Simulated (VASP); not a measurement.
Here is the system:

```yaml
crystal:
  lattice:
    - [0.00000, 2.94782, 2.94782]
    - [2.94782, 0.00000, 2.94782]
    - [2.94782, 2.94782, 0.00000]
  atoms:
    - { symbol: Sn, position: [0.00000, 0.00000, 0.00000] }
    - { symbol: Sn, position: [0.25000, 0.25000, 0.25000] }
```

Calculation: r2SCAN meta-GGA, VASP's PBE PAW potentials (set 64) (plane waves; VASP 6.6.1). Run with 500 eV cut-off, 8×8×8 Γ-centred mesh, Gaussian smearing of 0.050 eV, potentials Sn_d.

### Question
Predict the energy per atom (σ→0), pressure.

### Answer

```json
{
 "energy per atom (σ→0)": "-24.066 eV/atom",
 "pressure": "30.12 GPa"
}
```

Total energies compare only between runs with the same potentials, cut-off and functional.

The crystal is Sn in the diamond structure, grey tin, stable below 13 °C at ambient pressure. It was relaxed first under an external pressure of 30 GPa, where real tin takes denser structures, so this compressed cell is hypothetical.
